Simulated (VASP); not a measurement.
The cell holds one BaO (rock salt) (110) slab, with vacuum along c, ions free to move until forces fall under 0.03 eV/Å, no reconstruction beyond this cell, dipole correction on. Ionisation potential and electron affinity count from the cell's own band edges, surface states included.

Given:

```
CELL_PARAMETERS angstrom
      3.97003     0.00000     0.00000
      0.00000     5.61448     0.00000
      0.00000     0.00000    31.08179
ATOMIC_POSITIONS crystal
  Ba 0.00000 0.00000 0.27737
  Ba 0.50000 0.50000 0.33730
  Ba 0.00000 0.00000 0.40459
  Ba 0.50000 0.50000 0.46766
  Ba 0.00000 0.00000 0.53234
  Ba 0.50000 0.50000 0.59541
  Ba 0.00000 0.00000 0.66270
  Ba 0.50000 0.50000 0.72263
  O  0.50000 0.00000 0.32956
  O  0.00000 0.50000 0.28638
  O  0.50000 0.00000 0.46170
  O  0.00000 0.50000 0.41087
  O  0.50000 0.00000 0.58913
  O  0.00000 0.50000 0.53830
  O  0.50000 0.00000 0.71362
  O  0.00000 0.50000 0.67044
```

Computed with PBE GGA, VASP's PBE PAW potentials (set 64) (plane waves; VASP 6.6.1). Run with 450 eV cut-off, 5×4×1 Γ-centred mesh, Gaussian smearing of 0.050 eV, potentials Ba_sv O.

Slab and bulk use different k-meshes, so the surface energy is good to a few per cent at best.

**Question.** Predict its surface energy, ionisation potential, electron affinity.

**Answer.** 
- surface energy = 0.69 J/m²
- ionisation potential = 2.73 eV
- electron affinity = 1.12 eV

The cell is a thin slab with vacuum, built from BaO (rock salt): (110) face.
